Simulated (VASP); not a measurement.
# SiGeH2 in VASP: notebook, part 2 of 2

VASP 6.6.1. The steps go on from the part before.

### 3 Single point, PBE+D3(BJ)

INCAR

```
SYSTEM = SiGeH2
  PREC = Accurate
  ENCUT = 520
  EDIFF = 1E-6
  ISMEAR = 0
  SIGMA = 0.02
  LREAL = .FALSE.
  LASPH = .TRUE.
  NELM = 100
  ALGO = Normal
  ISIF = 2
  LWAVE = .FALSE.
  LCHARG = .FALSE.
  LDIPOL = .TRUE.
  IDIPOL = 3
  DIPOL = 0.5 0.5 0.499
  GGA = PE
  IVDW = 12
  NBANDS = 18
```

KPOINTS

```
Automatic mesh
0
G
  9 9 1
  0 0 0
```

POSCAR

```
SiGeH2
1.0
    3.9492866733      0.0000000000      0.0000000000
   -1.9746433367      3.4201825859      0.0000000000
    0.0000000000      0.0000000000     32.0000000000
Si Ge H
1 1 2
Direct
    0.3333333333      0.6666666667      0.5110705701
    0.6666666667      0.3333333333      0.4882746689
    0.3333333333      0.6666666667      0.5579537714
    0.6666666667      0.3333333333      0.4398884897
```

Potentials or basis: VASP PAW PBE potentials, release 64 (Si, Ge_d, H).

Run with:

```bash
> cat potpaw_PBE.64/Si/POTCAR potpaw_PBE.64/Ge_d/POTCAR potpaw_PBE.64/H/POTCAR > POTCAR
> mpirun -np 1 vasp_std > vasp.out
```

OUTCAR:

```text
SYSTEM = SiGeH2
   PREC = Accurate
   ENCUT = 520
   EDIFF = 1E-6
   ISMEAR = 0
   LREAL = .FALSE.
   LASPH = .TRUE.
   NELM = 100
   ISIF = 2
   GGA = PE
   IVDW = 12
 IVDW          = 12

 ion  position               nearest neighbor table
   1  0.333  0.667  0.511-   3 1.50   2 2.39   2 2.39   2 2.39
   2  0.667  0.333  0.488-   4 1.55   1 2.39   1 2.39   1 2.39
   3  0.333  0.667  0.558-   1 1.50
   4  0.667  0.333  0.440-   2 1.55

  LATTYP: Found a hexagonal cell.
 ALAT       =     3.9492866733
 C/A-ratio  =     8.1027290868

  Lattice vectors:

 A1 = (   3.9492866733,   0.0000000000,   0.0000000000)
 A2 = (  -1.9746433367,   3.4201825859,   0.0000000000)
 A3 = (   0.0000000000,   0.0000000000,  32.0000000000)

Analysis of symmetry for initial positions (statically):
=====================================================================
 Subroutine PRICEL returns:
 Original cell was already a primitive cell.

 Routine SETGRP: Setting up the symmetry group for a
 hexagonal supercell.

 Subroutine GETGRP returns: Found  6 space group operations
 (whereof  6 operations were pure point group operations)
 out of a pool of 24 trial point group operations.

The static configuration has the point symmetry C_3v.

Analysis of symmetry for dynamics (positions and initial velocities):
=====================================================================
 Subroutine PRICEL returns:
 Original cell was already a primitive cell.

 Routine SETGRP: Setting up the symmetry group for a
 hexagonal supercell.

 Subroutine GETGRP returns: Found  6 space group operations
 (whereof  6 operations were pure point group operations)
 out of a pool of 24 trial point group operations.

The dynamic configuration has the point symmetry C_3v.

 Subroutine INISYM returns: Found  6 space group operations
 (whereof  6 operations are pure point group operations),
 and found     1 'primitive' translations

----------------------------------------------------------------------------------------

                                     Primitive cell

  volume of cell :     432.2330

  direct lattice vectors                    reciprocal lattice vectors
     3.949286673  0.000000000  0.000000000     0.253210284  0.146191026  0.000000000
    -1.974643337  3.420182586  0.000000000     0.000000000  0.292382051  0.000000000
     0.000000000  0.000000000 32.000000000     0.000000000  0.000000000  0.031250000

  length of vectors
     3.949286673  3.949286673 32.000000000     0.292382051  0.292382051  0.031250000

  position of ions in fractional coordinates (direct lattice)
     0.333333333  0.666666667  0.511070570
     0.666666667  0.333333333  0.488274669
     0.333333333  0.666666667  0.557953771
     0.666666667  0.333333333  0.439888490

  ion indices of the primitive-cell ions
   primitive index   ion index
                 1           1
                 2           2
                 3           3
                 4           4

----------------------------------------------------------------------------------------

 KPOINTS: Automatic mesh

[... 33 lines left out ...]
  0.222222  0.222222  0.000000      6.000000
  0.333333  0.222222  0.000000     12.000000
  0.333333  0.333333  0.000000      2.000000
   k-points           NKPTS =     12   k-points in BZ     NKDIM =     12   number of bands    NBANDS=     18
   number of dos      NEDOS =    301   number of ions     NIONS =      4
   total plane-waves  NPLWV = 216000
   dimension x,y,z NGX =    30 NGY =   30 NGZ =  240
   dimension x,y,z NGXF=    60 NGYF=   60 NGZF=  480
   ions per type =               1   1   2
   NGX,Y,Z   is equivalent  to a cutoff of  12.63, 12.63, 12.47 a.u.
   NGXF,Y,Z  is equivalent  to a cutoff of  25.26, 25.26, 24.94 a.u.
 SYSTEM =  SiGeH2
   PREC   = accura    normal or accurate (medium, high low for compatibility)
   ISTART =      0    job   : 0-new  1-cont  2-samecut
   ICHARG =      2    charge: 1-file 2-atom 10-const
   ISPIN  =      1    spin polarized calculation?
   LNONCOLLINEAR =      F non collinear calculations
   LSORBIT =      F    spin-orbit coupling
   LASPH  =      T    aspherical Exc in radial PAW
   ENCUT  =  520.0 eV  38.22 Ry    6.18 a.u.   7.34  7.34 59.50*2*pi/ulx,y,z
   NELM   =    100;   NELMIN=  2; NELMDL= -5     # of ELM steps
   EDIFF  = 0.1E-05   stopping-criterion for ELM
   LREAL  =      F    real-space projection
   EDIFFG = 0.1E-04   stopping-criterion for IOM
   NSW    =      0    number of steps for IOM
   IBRION =     -1    ionic relax: 0-MD 1-quasi-New 2-CG
   NFREE  =      0    steps in history (QN), initial steepest desc. (CG)
   ISIF   =      2    stress and relaxation
   ISYM   =      2    0-nonsym 1-usesym 2-fastsym
   POTIM  = 0.5000    time-step for ionic-motion
   TEBEG  =    0.0;   TEEND  =   0.0 temperature during run
   PSTRESS=    0.0 pullay stress
   NELECT =      20.0000    total number of electrons
   NUPDOWN=      -1.0000    fix difference up-down
   EMIN   =  10.00;   EMAX   =-10.00  energy-range for DOS
   EFERMI =   0.00;   METHOD = LEGACY
   ISMEAR =     0;   SIGMA  =   0.02  broadening in eV -4-tet -1-fermi 0-gaus
   EFERMI_NEDOS =   21; number of points for ismear=-14 and -15
   IALGO  =     38    algorithm
   IMIX   =      4    mixing-type and parameters
     AMIX     =   0.40;   BMIX     =  1.00
     AMIX_MAG =   1.60;   BMIX_MAG =  1.00
  volume/ion in A,a.u.               =     108.06       729.21
  Fermi-wavevector in a.u.,A,eV,Ry     =   0.587731  1.110651  4.699835  0.345428
  Thomas-Fermi vector in A             =   1.634720
   LORBIT       =      0    0 simple, 1 ext, 2 COOP (PROOUT), +10 PAW based schemes
   GGA     = PE    functional components
   LHFCALC =     F    Hartree Fock is set to
   AEXX    =    0.0000 exact exchange contribution
   IVDW    =    12    specifies the selected vdW correction
   LEPSILON=     F    determine dielectric tensor
   LRPA    =     F    only Hartree local field effects (RPA)
 non-spin polarized calculation
 Gauss-broadening in eV      SIGMA  =   0.02
  energy-cutoff  :      520.00
  volume of cell :      432.23
 maximum number of plane-waves:     11777
 NGX is ok and might be reduce to    30
   NGX = 15   NGY = 15   NGZ =119

 dipolmoment           0.000000      0.000000      0.001718 electrons x Angstroem

 number of electron      20.0000017 magnetization

 dipolmoment           0.000000      0.000000     -0.001889 electrons x Angstroem

 Free energy of the ion-electron system (eV)
  ---------------------------------------------------
  ext. energy  EPLUGINS =         0.00000000
  ---------------------------------------------------
  free energy    TOTEN  =       -16.42643247 eV

  energy without entropy =      -16.42643247  energy(sigma->0) =      -16.42643247

 E-fermi :  -3.8683     XC(G=0):  -1.5761

 val. band max:       -3.9800315419   @ k =   0.0000   0.0000   0.0000
 cond. band min:      -2.0933047059   @ k =   0.0000   0.0000   0.0000
 fundamental gap:      1.8867268360
 Fermi energy:        -3.8682635176

 k-point     1 :       0.0000    0.0000    0.0000
  band No.  band energies     occupation
      1     -27.6302      2.00000
      2     -27.6211      2.00000
      3     -27.6211      2.00000
      4     -27.5764      2.00000
      5     -27.5764      2.00000
      6     -14.8077      2.00000
[... 229 lines left out ...]
      5     -27.5781      2.00000
      6     -12.3358      2.00000
[... 10 lines left out ...]
     17       4.1370      0.00000
     18       4.1511      0.00000

------------------------ aborting loop because EDIFF is reached ----------------------------------------

 vacuum level on the upper side and lower side of the slab       (xc-potential included)        -0.019         0.006

 Edisp (eV)   -0.35028

 E8    (eV) :    -0.1464

  FORCE on cell =-STRESS in cart. coord.  units (eV):
  Direction    XX          YY          ZZ          XY          YZ          ZX
  --------------------------------------------------------------------------------------
  -------------------------------------------------------------------------------------
  Total      -0.06284    -0.06284    -0.08866     0.00000     0.00000     0.00000
  in kB      -0.23292    -0.23292    -0.32864     0.00000     0.00000     0.00000
  external pressure =       -0.26 kB  Pullay stress =        0.00 kB

 VOLUME and BASIS-vectors are now :
 -----------------------------------------------------------------------------
  energy-cutoff  :      520.00
  volume of cell :      432.23
      direct lattice vectors                 reciprocal lattice vectors
     3.949286673  0.000000000  0.000000000     0.253210284  0.146191026  0.000000000
    -1.974643337  3.420182586  0.000000000     0.000000000  0.292382051  0.000000000
     0.000000000  0.000000000 32.000000000     0.000000000  0.000000000  0.031250000

 POSITION                                       TOTAL-FORCE (eV/Angst)
 -----------------------------------------------------------------------------------
     -0.00000      2.28012     16.35426         0.000000     -0.000000      0.013270
      1.97464      1.14006     15.62479        -0.000000     -0.000000     -0.029718
     -0.00000      2.28012     17.85452         0.000000      0.000000     -0.011453
      1.97464      1.14006     14.07643         0.000000     -0.000000      0.027901
 -----------------------------------------------------------------------------------
    total drift:                               -0.000000      0.000000      0.002777

  FREE ENERGIE OF THE ION-ELECTRON SYSTEM (eV)
  ---------------------------------------------------
  free  energy   TOTEN  =       -16.7767094362 eV

  energy  without entropy=      -16.7767094362  energy(sigma->0) =      -16.77670944

 vacuum level on the upper side and lower side of the slab         1.020         1.045
```

Wall time 81 s (1 thread of Intel Xeon 6975P-C (Granite Rapids), shared host); peak memory 0.55 GiB.

What came out:

```yaml
Free_energy: -16.7767 eV
Largest_force: 0.030 eV/Å
Band_gap_on_the_k_mesh: 1.89 eV, direct
Dispersion_energy_per_atom: -0.088 eV
```

Forces on the atoms (eV/Å):
```
Si   0.000  0.000  0.013
Ge   0.000  0.000 -0.030
H    0.000  0.000 -0.011
H    0.000  0.000  0.028
```
